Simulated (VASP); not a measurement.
# BHF₂: constrained RPA: how the levels kept from screening move one pair's Coulomb integrals

BHF₂, molecule in box, 4 atoms in the cell. PBE, constrained RPA for the effective Coulomb interaction; PAW potentials F_GW, B_GW, H_GW (PBE set).

Room added around the molecule (Å): 8; Target states: HOMO and LUMO; Empty bands asked for: 269; Cutoff of the response function (eV): 80.

## Input

INCAR.step1:
```
  ENCUT = 490
  PREC = Accurate
  ISMEAR = -1
  SIGMA = 0.02
  LASPH = True
  EDIFF = 1E-7
  GGA = PE
  ALGO = Normal
  NELM = 150
  LWAVE = True
  LCHARG = False
```

INCAR.step2, as INCAR.step1 but for:
```
- NELM = 150
+ NELM = 40
+ NELMIN = 12
+ NBANDS = 278
+ LOPTICS = True
```

INCAR.step3:
```
  ENCUT = 490
  PREC = Accurate
  ISMEAR = -1
  SIGMA = 0.02
  LASPH = True
  GGA = PE
  ALGO = CRPA
  NBANDS = 280
  ENCUTGW = 80
  PRECFOCK = Fast
  LOCALIZED_BASIS = BLOCH
  LWAVE = False
  LCHARG = False
  NTARGET_STATES = 9 10
```

INCAR.step4, as INCAR.step3 but for:
```
+ NCRPA_BANDS = 9 10
```

INCAR.step5 to INCAR.step6 change the same tag again: NCRPA_BANDS = 8 9 10 11, 7 8 9 10 11 12 13.

KPOINTS:
```
k-points
0
Gamma
  1 1 1
```

POSCAR:
```
BHF2
1.0
   10.2500000000      0.0000000000      0.0000000000
    0.0000000000      9.4800000000      0.0000000000
    0.0000000000      0.0000000000      9.2100000000
F B H
2 1 1
Direct
    0.6097414600      0.5706592900      0.4424267100
    0.3902585400      0.5782331300      0.4340662300
    0.4969414600      0.5191930400      0.4844571100
    0.4915658600      0.4217668700      0.5659337700
```

Commands (each step's output is kept before the next begins):
```
cat potpaw_PBE.64/F_GW/POTCAR potpaw_PBE.64/B_GW/POTCAR potpaw_PBE.64/H_GW/POTCAR > POTCAR
cp INCAR.step1 INCAR
mpirun -np 4 vasp_std > vasp.out
cp INCAR.step2 INCAR
mpirun -np 4 vasp_std > vasp.out
cp INCAR.step3 INCAR
mpirun -np 4 vasp_std > vasp.out
rm WFULL*.tmp
cp INCAR.step4 INCAR
mpirun -np 4 vasp_std > vasp.out
rm WFULL*.tmp
cp INCAR.step5 INCAR
mpirun -np 4 vasp_std > vasp.out
rm WFULL*.tmp
cp INCAR.step6 INCAR
mpirun -np 4 vasp_std > vasp.out
```

## Result

- Smallest screened Coulomb mean in the table (eV): 9.05
- Largest (eV): 9.17

The same integrals with different levels kept from screening:

| Transitions left out of the screening | Number of target states | Screened Coulomb mean (eV) | Screened exchange between states (eV) | Bare exchange between states (eV) |
|---|---|---|---|---|
| nothing | 2 | 9.05 | 0.35 | 0.55 |
| HOMO and LUMO (bands 9 to 10) | 2 | 9.05 | 0.40 | 0.55 |
| HOMO-1 to LUMO+1 (bands 8 to 11) | 2 | 9.13 | 0.40 | 0.55 |
| HOMO-2 to LUMO+3 (bands 7 to 13) | 2 | 9.17 | 0.40 | 0.55 |

Target levels:

| Band | Energy (eV) | Occupation |
|---|---|---|
| 9 | -8.89 | 1.00 |
| 10 | -1.21 | 0.00 |

VASP 6.6.1 took 283 s on 4 cores (AMD EPYC 7571), a shared host.
